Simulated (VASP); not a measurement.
Here is a VASP 6.6.1 calculation.

The input INCAR:

```
  PREC = Normal
  ENCUT = 520
  EDIFF = 1E-4
  ISMEAR = 0
  SIGMA = 0.15
  LREAL = False
  LASPH = True
  NELM = 60
  ALGO = Fast
  ISIF = 3
  LWAVE = False
  LCHARG = False
  GGA = PE
  IBRION = 2
  NSW = 24
  EDIFFG = -0.08
```

Contents of KPOINTS:

```
regular mesh
0
Gamma
  4 4 2
```

POSCAR

```
Bi3SbO3
1.0
    3.6770639600      0.0000000000      0.0000000000
    0.0000000000      3.7249692000      0.0000000000
    0.0000000000      0.0000000000      9.1537290600
Sb Bi O
1 3 3
Direct
    0.0000000000      0.0000000000      0.5000000000
    0.0000000000      0.0000000000      0.0000000000
    0.5000000000      0.5000000000      0.2669999900
    0.5000000000      0.5000000000      0.7330000100
    0.5000000000      0.5000000000      0.0000000000
    0.0000000000      0.0000000000      0.3263000000
    0.0000000000      0.0000000000      0.6737000000
```

Potentials or basis: VASP PAW PBE potentials, release 64 (Sb, Bi_d, O).

Command:

```sh
$ cat potpaw_PBE.64/Sb/POTCAR potpaw_PBE.64/Bi_d/POTCAR potpaw_PBE.64/O/POTCAR > POTCAR
$ mpirun -np 1 vasp_std > vasp.out
```

Task: Predict the space group after relaxing (to 0.05 Å).

Result: P4/mmm (No. 123).

Task: What does it give for the relaxed volume?

Result: 19.21 Å³/atom.

Task: Predict the band gap on the k mesh.

Result: None (metal or under the smearing width).

Task: What does it give for the relaxed cell?

Result: a = 3.482 Å, b = 3.472 Å, c = 11.126 Å, α = 90.00°, β = 90.00°, γ = 90.00°.

Stress tensor (GPa, compression positive):
```
 0.12  0.00  0.00
 0.00  0.31  0.00
 0.00  0.00 -0.28
```

Caveat: the k mesh is coarse (spacing up to 0.43 Å⁻¹), so the values aren't converged; spin-orbit coupling is left out, which moves the levels of the heavy elements.

Run time: the PBE cell relaxation behind this (7 atoms in its input) took 27 min on one MPI rank of AMD EPYC 7R13 (Zen 3). The host was shared with other jobs.
